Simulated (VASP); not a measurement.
A cell of Gd (hcp) near equilibrium:

```
CELL_PARAMETERS angstrom
      1.82738    -3.16512     0.00000
      1.82738     3.16512     0.00000
      0.00000     0.00000     5.71007
ATOMIC_POSITIONS crystal
  Gd 0.33333 0.66667 0.25000
  Gd 0.66667 0.33333 0.75000
```

Computed with PBE GGA, VASP's PBE PAW potentials (set 64) (plane waves; VASP 6.6.1).

The 4f electrons are frozen in the core of the lanthanide potential, so the 4f levels and their magnetism are missing. The runs are not spin-polarised, though real Gd is a ferromagnetic metal at low temperature.

```json
[
 {"run": "as it is", "ΔE (meV/atom)": "0.0", "σxx": "-0.04", "σyy": "-0.04", "σzz": "-0.03", "largest shear component, with its sign (GPa)": "0.00", "largest force (eV/Å)": "0.000"},
 {"run": "after one change", "ΔE (meV/atom)": "0.2", "σxx": "-0.04", "σyy": "-0.04", "σzz": "-0.02", "largest shear component, with its sign (GPa)": "-0.07", "largest force (eV/Å)": "0.025"}
]
```
Stress is in GPa, positive when the cell is compressed.

Q: Which change was made?
(A) uniaxial strain of +1.0 % along y
(B) uniaxial strain of +4.0 % along y
(C) atom 1 (Gd) moved by -0.025 Å along x
(D) biaxial strain of +2.0 % in the xy plane

A: C, atom 1 (Gd) moved by -0.025 Å along x

The metal is Gd in the hcp structure.
